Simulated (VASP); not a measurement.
A convergence study with VASP on Sn (space group no. 227 when undisturbed): a few settings are varied, all else stays as given below, so the limit is that of these other settings. One atom is moved off its site, so that forces are finite.

```yaml
crystal:
  lattice:
    - [0.00000, 3.25423, 3.25423]
    - [3.25423, 0.00000, 3.25423]
    - [3.25423, 3.25423, 0.00000]
  atoms:
    - { symbol: Sn, position: [0.00443, 0.00443, 0.00443] }
    - { symbol: Sn, position: [0.25000, 0.25000, 0.25000] }
```

All values below come from PBE GGA, VASP's PBE PAW potentials (set 64) (plane waves; VASP 6.6.1). The last row used: 300 eV cut-off, 7×7×7 Γ-centred mesh, Fermi-Dirac smearing of 0.020 eV, potentials Sn_d.

```tsv
setting	E (eV/atom)	pressure (GPa)	largest force (eV/Å)	irreducible k-points
EDIFF = 1E-01	-3.8215	14.25	0.426	44
EDIFF = 1E-02	-3.8136	0.78	0.435	44
EDIFF = 1E-03	-3.8139	2.43	0.427	44
EDIFF = 1E-04	-3.8139	2.54	0.425	44
EDIFF = 1E-05	-3.8139	2.59	0.424	44
EDIFF = 1E-06	-3.8139	2.48	0.425	44
EDIFF = 1E-07	-3.8139	2.47	0.425	44
EDIFF = 1E-08	-3.8139	2.48	0.425	44
EDIFF = 1E-10	-3.8139	2.48	0.425	44
EDIFF = 1E-12	-3.8139	2.48	0.425	44
```

Left out are rungs that failed or repeat a setting and relaxations that didn't move; long series are thinned to 24 rows.

The structure is diamond-type Sn with one atom displaced, which lowers the space group from no. 227 to no. 166. The cell was not relaxed at this level.
